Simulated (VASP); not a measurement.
V3Si (A15) is relaxed at rising pressure, each step from the one before. Symmetry mostly holds the structure type, and other phases were not tried. The k-mesh is the same at every pressure.

Input:

```
CELL_PARAMETERS angstrom
      4.65130     0.00000     0.00000
      0.00000     4.65130     0.00000
      0.00000     0.00000     4.65130
ATOMIC_POSITIONS crystal
  V  0.25000 0.00000 0.50000
  V  0.50000 0.25000 0.00000
  V  0.50000 0.75000 0.00000
  V  0.75000 0.00000 0.50000
  V  0.00000 0.50000 0.75000
  V  0.00000 0.50000 0.25000
  Si 0.50000 0.50000 0.50000
  Si 0.00000 0.00000 0.00000
```

Computed with PBEsol GGA, VASP's PBE PAW potentials (set 64) (plane waves; VASP). Settings: 500 eV cut-off, 7×7×7 Γ-centred mesh, first-order Methfessel-Paxton smearing of 0.10 eV, potentials V_sv Si.

| P (GPa) | V (Å³/atom) | H − H(0) (eV/atom) | space group | gap on the mesh (eV) | k-mesh |
|---|---|---|---|---|---|
| 0 | 12.58 | 0.000 | Pm-3n | 0.00 | 7×7×7 |
| 5 | 12.30 | 0.388 | Pm-3n | 0.00 | 7×7×7 |
| 10 | 12.04 | 0.768 | Pm-3n | 0.00 | 7×7×7 |
| 20 | 11.59 | 1.506 | Pm-3n | 0.00 | 7×7×7 |
| 30 | (withheld) | (withheld) | Pm-3n | 0.00 | 7×7×7 |
| 45 | (withheld) | (withheld) | Pm-3n | 0.00 | 7×7×7 |

Task: Fill in the missing entries.

Result: 
- 45, V (Å³/atom): 10.75
- 45, H − H(0) (eV/atom): 3.245
- 30, V (Å³/atom): 11.22
- 30, H − H(0) (eV/atom): 2.217

Pressures at which the relaxation failed are left out.

The compound is V3Si in the A15 structure. The run is not spin-polarised, so no magnetic state was tried.
